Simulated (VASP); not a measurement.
# A VASP study of SmY (LDA): structure first, properties next, part 2 of 5

What structure does SmY take at this level, and what are its properties? The cell is invented: it takes the structure of a Materials Project entry for Sm (space group 139 there), with some of its atoms replaced by other elements, volume scaled by an estimate. It may not be a known or stable phase. Left out of this account: 1 further run (relaxation: a spoilt try).

VASP 6.6.1, plane waves and PAW; the level of theory is named at each step.

Still holding for the runs below: The cell holds one magnetic atom, so no antiferromagnetic order fits into it. The k-mesh is coarse for a metal. Without U or exact exchange the f electrons of Sm come out too delocalised, which can shrink the cell and pin f bands at the Fermi level.

So far, moment of the cell, from the last line of the log (μB): step 3 (relaxing cell and atoms (LDA)) -6.31. The relaxed cell has a = 3.435, c = 5.032 Å (conventional setting).

## Step 4: Second relaxation

Level of this step: LDA, spin-polarised from a ferromagnetic start (one magnetic atom a cell); plane waves and PAW (Sm, Y_sv); invented cell (VASP).

A relaxation keeps the plane waves of the cell it began with, so it is repeated from the new cell, on a basis made for it. The mesh changes with the cell too.

INCAR reads:

```
SYSTEM = SmY
PREC = Accurate
ENCUT = 450
EDIFF = 1E-06
NELM = 100
ISMEAR = 1
SIGMA = 0.2
LREAL = .FALSE.
ALGO = Normal
GGA = CA
ISPIN = 2
MAGMOM = 5 0
LMAXMIX = 6
LORBIT = 11
LWAVE = .FALSE.
LCHARG = .FALSE.
IBRION = 2
NSW = 60
ISIF = 3
EDIFFG = -0.01
```

POSCAR reads:

```
SmY
1.0
    3.4352297197      0.0000000000      0.0000000000
    0.0000000000      3.4352297197      0.0000000000
    0.0000000000      0.0000000000      5.0320088407
Sm Y
1 1
Direct
    0.5000000000      0.5000000000      0.5000000000
    0.0000000000      0.0000000000      0.0000000000
```

KPOINTS reads:

```
Automatic mesh
0
Gamma
6 6 4
0 0 0
```

Potentials, in the order of the species: Sm and Y_sv (PBE family, release 64).

Run with:

```
> mpirun -np 1 vasp_std
```

The program printed:

```text
[... set-up lines as in an earlier step ...]
 entering main loop
       N       E                     dE             d eps       ncg     rms          rms(c)
DAV:   1     0.165277721417E+03    0.16528E+03   -0.10312E+04  3056   0.444E+03
DAV:   2     0.112172752363E+02   -0.15406E+03   -0.14429E+03  3252   0.412E+02
DAV:   3    -0.124165595819E+02   -0.23634E+02   -0.22572E+02  4116   0.139E+02
DAV:   4    -0.151649941870E+02   -0.27484E+01   -0.26032E+01  4712   0.368E+01
DAV:   5    -0.154446645425E+02   -0.27967E+00   -0.26699E+00  4256   0.102E+01    0.363E+01
DAV:   6    -0.174882072901E+02   -0.20435E+01   -0.65802E+00  4184   0.445E+01    0.289E+01
DAV:   7    -0.271957820478E+02   -0.97076E+01   -0.44191E+01  3748   0.923E+01    0.933E+01
DAV:   8    -0.177930010483E+02    0.94028E+01   -0.77108E+00  3844   0.324E+01    0.493E+01
DAV:   9    -0.162745188365E+02    0.15185E+01   -0.51214E+00  4276   0.261E+01    0.206E+01
DAV:  10    -0.166499012461E+02   -0.37538E+00   -0.12647E+00  4408   0.115E+01    0.355E+01
DAV:  11    -0.164503408012E+02    0.19956E+00   -0.14189E-01  4464   0.533E+00    0.253E+01
DAV:  12    -0.164387161425E+02    0.11625E-01   -0.40685E-02  4300   0.332E+00    0.208E+01
DAV:  13    -0.163937757552E+02    0.44940E-01   -0.38027E-02  4036   0.389E+00    0.144E+01
DAV:  14    -0.164536920129E+02   -0.59916E-01   -0.21894E-01  4076   0.103E+01    0.872E+00
DAV:  15    -0.163958929709E+02    0.57799E-01   -0.53897E-02  4024   0.504E+00    0.726E+00
DAV:  16    -0.163896113923E+02    0.62816E-02   -0.51178E-02  4056   0.469E+00    0.511E+00
DAV:  17    -0.163941683009E+02   -0.45569E-02   -0.11493E-02  4744   0.156E+00    0.270E+00
DAV:  18    -0.163904132774E+02    0.37550E-02   -0.40895E-03  4232   0.133E+00    0.138E+00
DAV:  19    -0.163899793611E+02    0.43392E-03   -0.62577E-04  4704   0.393E-01    0.869E-01
DAV:  20    -0.163895937951E+02    0.38557E-03   -0.49362E-04  4060   0.477E-01    0.327E-01
DAV:  21    -0.163895508138E+02    0.42981E-04   -0.24506E-04  4704   0.296E-01    0.411E-01
DAV:  22    -0.163895353713E+02    0.15442E-04   -0.89900E-05  4696   0.159E-01    0.239E-01
DAV:  23    -0.163895391754E+02   -0.38041E-05   -0.35603E-05  4656   0.673E-02    0.142E-01
DAV:  24    -0.163895395550E+02   -0.37964E-06   -0.56607E-06  3176   0.491E-02
   1 F= -.16389540E+02 E0= -.16388503E+02  d E =-.163895E+02  mag=     6.3854
 curvature:   0.00 expect dE= 0.000E+00 dE for cont linesearch  0.000E+00
 trial: gam= 0.00000 g(F)=  0.000E+00 g(S)=  0.353E-03 ort = 0.000E+00 (trialstep = 0.100E+01)
 search vector abs. value=  0.353E-03
 bond charge predicted
       N       E                     dE             d eps       ncg     rms          rms(c)
DAV:   1    -0.164728070502E+02   -0.83268E-01   -0.15861E-01  4412   0.717E+00    0.790E+00
DAV:   2    -0.265835532492E+02   -0.10111E+02   -0.31759E+01  3544   0.776E+01    0.812E+01
DAV:   3    -0.161589239547E+02    0.10425E+02   -0.18979E+01  3624   0.396E+01    0.521E+01
DAV:   4    -0.164475423180E+02   -0.28862E+00   -0.21803E+00  4140   0.603E+00    0.102E+01
DAV:   5    -0.163806111025E+02    0.66931E-01   -0.42605E-01  4016   0.836E+00    0.286E+00
DAV:   6    -0.163905862525E+02   -0.99752E-02   -0.89064E-02  4036   0.969E-01    0.142E+00
DAV:   7    -0.163896991700E+02    0.88708E-03   -0.78190E-03  4340   0.795E-01    0.667E-01
DAV:   8    -0.163895288227E+02    0.17035E-03   -0.80098E-04  4460   0.298E-01    0.414E-01
DAV:   9    -0.163895550135E+02   -0.26191E-04   -0.27710E-04  4288   0.253E-01    0.346E-01
DAV:  10    -0.163894935415E+02    0.61472E-04   -0.87163E-05  4124   0.174E-01    0.267E-01
DAV:  11    -0.163896425808E+02   -0.14904E-03   -0.28912E-04  4420   0.343E-01    0.202E-01
DAV:  12    -0.163895263512E+02    0.11623E-03   -0.19470E-04  3932   0.332E-01    0.100E-01
DAV:  13    -0.163895382779E+02   -0.11927E-04   -0.40338E-05  4644   0.628E-02    0.905E-02
DAV:  14    -0.163895314269E+02    0.68510E-05   -0.87062E-06  3480   0.568E-02    0.574E-02
DAV:  15    -0.163895294542E+02    0.19727E-05   -0.16664E-06  2684   0.268E-02    0.444E-02
DAV:  16    -0.163895287937E+02    0.66052E-06   -0.12375E-06  2396   0.280E-02
   2 F= -.16389529E+02 E0= -.16388487E+02  d E =0.107613E-04  mag=     6.3931
[...]
3 F= -.16389576E+02 E0= -.16388546E+02  d E =-.360081E-04  mag=     6.3888
[...]
4 F= -.16389573E+02 E0= -.16388544E+02  d E =-.334900E-04  mag=     6.3906
 curvature:  -0.20 expect dE=-0.201E-04 dE for cont linesearch -0.141E-04
 ZBRENT: bisectioning
 opt :   0.8101  next Energy=   -16.389606 (dE=-0.660E-04)
 bond charge predicted
       N       E                     dE             d eps       ncg     rms          rms(c)
DAV:   1    -0.163925390674E+02   -0.29654E-02   -0.57401E-03  4364   0.136E+00    0.147E+00
DAV:   2    -0.167854681291E+02   -0.39293E+00   -0.57721E-01  3472   0.146E+01    0.181E+01
DAV:   3    -0.163869425142E+02    0.39853E+00   -0.47109E-01  3548   0.129E+01    0.633E-01
DAV:   4    -0.163893270204E+02   -0.23845E-02   -0.24792E-02  4336   0.741E-01    0.279E-01
DAV:   5    -0.163895406466E+02   -0.21363E-03   -0.22945E-03  3900   0.164E-01    0.203E-01
DAV:   6    -0.163895785655E+02   -0.37919E-04   -0.30840E-04  4236   0.840E-02    0.193E-01
DAV:   7    -0.163895664713E+02    0.12094E-04   -0.58357E-05  3932   0.679E-02    0.150E-01
DAV:   8    -0.163895617658E+02    0.47055E-05   -0.12675E-05  3692   0.356E-02    0.117E-01
DAV:   9    -0.163895597920E+02    0.19739E-05   -0.16163E-05  4016   0.897E-02    0.827E-02
DAV:  10    -0.163895578536E+02    0.19384E-05   -0.51057E-06  3384   0.279E-02    0.517E-02
DAV:  11    -0.163895563180E+02    0.15356E-05   -0.33121E-06  2160   0.431E-02    0.343E-02
DAV:  12    -0.163895562598E+02    0.58238E-07   -0.43343E-07  1896   0.160E-02
   5 F= -.16389556E+02 E0= -.16388532E+02  d E =-.167048E-04  mag=     6.3920
 curvature:  -0.47 expect dE=-0.167E-05 dE for cont linesearch -0.140E-05
 trial: gam= 0.00000 g(F)=  0.110E-63 g(S)=  0.356E-05 ort =-0.324E-04 (trialstep = 0.962E+00)
 search vector abs. value=  0.356E-05
 reached required accuracy - stopping structural energy minimisation
```

Wall time 2.4 min (1 MPI rank of Intel Xeon 6975P-C (Granite Rapids), shared host); peak memory 0.2 GiB.

Parts of OUTCAR (step 4):

```text
  LATTYP: Found a simple tetragonal cell.
 ALAT       =     3.4352297197
 C/A-ratio  =     1.4648245536

The static configuration has the point symmetry D_4h.

 Found     30 irreducible k-points:

   k-points           NKPTS =     30   k-points in BZ     NKDIM =     30   number of bands    NBANDS=     20

   dimension x,y,z NGX =    24 NGY =   24 NGZ =   36
   dimension x,y,z NGXF=    48 NGYF=   48 NGZF=   72

   ENCUT  =  450.0 eV  33.07 Ry    5.75 a.u.   5.94  5.94  8.70*2*pi/ulx,y,z

   NELECT =      27.0000    total number of electrons

 E-fermi :   3.2820

 spin component 1
 k-point     1 :       0.0000    0.0000    0.0000
  band No.  band energies     occupation
    ...
     14       3.1506      0.94402
     15       3.1506      0.94402
     16       3.1975      0.82462
     17       3.1990      0.81992
     18       3.1990      0.81992
     19       4.9660     -0.00000
     20       5.2696     -0.00000

 k-point     2 :       0.1667    0.0000    0.0000
  band No.  band energies     occupation
    ...
     14       3.1151      0.99839
     15       3.1624      0.91927
     16       3.1809      0.87322
     17       3.1924      0.84036
     18       3.1939      0.83570
     19       4.7770     -0.00000
     20       5.2829     -0.00000

 k-point     3 :       0.3333    0.0000    0.0000
  band No.  band energies     occupation
    ...
     13       3.1039      1.00970
     14       3.1606      0.92329
     15       3.1667      0.90936
     16       3.2064      0.79615
     17       3.2671      0.56288
     18       3.2972      0.43616
     19       4.0005     -0.00000
     20       4.3809     -0.00000

 k-point     4 :       0.5000    0.0000    0.0000
  band No.  band energies     occupation
    ...
     11       2.7966      1.00159
     12       2.9157      1.01325
     13       3.0795      1.02641
     14       3.1446      0.95530
     15       3.1527      0.93987
     16       3.2980      0.43247
     17       3.3218      0.33524
     18       3.4538     -0.00360
     19       3.9483     -0.00001
     20       4.0669     -0.00000

  Total       -0.0081789     -0.0081789     -0.0037078      0.0000000      0.0000000      0.0000000
  in kB       -0.2197780     -0.2197780     -0.0996341      0.0000000      0.0000000      0.0000000
  external PRESSURE =      -0.1797301 kB  Pullay stress =       0.0000000 kB

  energy-cutoff  :      450.00
  volume of cell :       59.62
      direct lattice vectors                 reciprocal lattice vectors
     3.439526627  0.000000000  0.000000000     0.290737682  0.000000000  0.000000000
     0.000000000  3.439526627  0.000000000     0.000000000  0.290737682  0.000000000
     0.000000000 -0.000000000  5.039901352     0.000000000  0.000000000  0.198416582

 POSITION                                       TOTAL-FORCE (eV/Angst)
 -----------------------------------------------------------------------------------
      1.71976      1.71976      2.51995         0.000000      0.000000      0.000000
      0.00000      0.00000      0.00000         0.000000     -0.000000      0.000000
 -----------------------------------------------------------------------------------
    total drift:                                0.000000      0.000000     -0.000000

  FREE ENERGIE OF THE ION-ELECTRON SYSTEM (eV)
  ---------------------------------------------------
  free  energy   TOTEN  =       -16.3895562598 eV

  energy  without entropy=      -16.3864836412  energy(sigma->0) =      -16.38853205

 total charge
# of ion       s       p       d       f       tot
--------------------------------------------------
    1        2.078   5.542   0.556   5.473  13.649
    2        2.326   6.200   1.056   0.011   9.592
--------------------------------------------------
tot          4.404  11.741   1.611   5.484  23.240

 magnetization (x)
# of ion       s       p       d       f       tot
--------------------------------------------------
    1        0.000  -0.045   0.164   5.454   5.573
    2       -0.002   0.072   0.142   0.004   0.215
--------------------------------------------------
tot         -0.002   0.026   0.306   5.458   5.788

[... 2 parts as in an earlier step ...]

[... 11 further parts left out ...]
```

CONTCAR:

```
SmY
   1.00000000000000
     3.4395266272930449    0.0000000000000000    0.0000000000000000
     0.0000000000000000    3.4395266272930449    0.0000000000000000
     0.0000000000000000   -0.0000000000000000    5.0399013524456517
  Sm              Y
     1     1
Direct
     0.5000000000000000    0.5000000000000000    0.5000000000000000
     0.0000000000000000    0.0000000000000000    0.0000000000000000
```

Relaxation path:

```
step  energy less that of the first step (eV)  largest force (eV/Å)  pressure (GPa)  volume (Å³)
   1                                   0.0000                0.0000            0.19        59.38
   2                                   0.0000                0.0000           -0.17        59.68
   3                                   0.0000                0.0000            0.07        59.52
   4                                   0.0000                0.0000            0.08        59.57
   5                                   0.0000                0.0000           -0.02        59.62
```

```
conventional cell, symmetrised  before  after  change
                         a (Å)   3.435  3.440  +0.1 %
                         b (Å)   3.435  3.440  +0.1 %
                         c (Å)   5.032  5.040  +0.2 %
              volume (Å³/atom)   29.69  29.81  +0.4 %
```

Final coordinates:

```xyz
2
Lattice="3.4395 0.0000 0.0000 0.0000 3.4395 0.0000 0.0000 0.0000 5.0399" Properties=species:S:1:pos:R:3 pbc="T T T"
Sm    1.7198    1.7198    2.5200
Y     0.0000    0.0000    0.0000
```

This step gave:

- irreducible k-points: 30
- free energy (TOTEN): -16.39 eV
- energy at zero smearing: -16.39 eV
- Fermi energy: 3.282 eV
- pressure: -0.01797 GPa
- moment of the cell, from the last line of the log: 6.392 μB
- SCF cycles over all ionic steps: 75

Spin moment in the PAW sphere by atom:

```csv
atom,spin moment in the PAW sphere (μB)
Sm1,5.57
Y2,0.21
```

It ends with forces that vanish by symmetry and a pressure of -0.02 GPa.

(Continued in part 3 of 5.)

[Lines on the potential files, build, host, timing and source positions are cut from VASP's logs without a mark.]

[Logs are printed without paths, hosts, clocks, repeated set-up lines and the standing remarks that a program may print on its own settings, such as how far it seeks lower states.]

[Hosts, paths, dates, database ids (printed as entryN), source tags and the programs' standing remarks are cut or masked in the printed files.]

[A measured line is paired with the nearest computed mode of its activity, which favours agreement.]

[In band tables of VASP the shares of atoms and orbitals are scaled to a sum of 1 inside the atoms' spheres.]
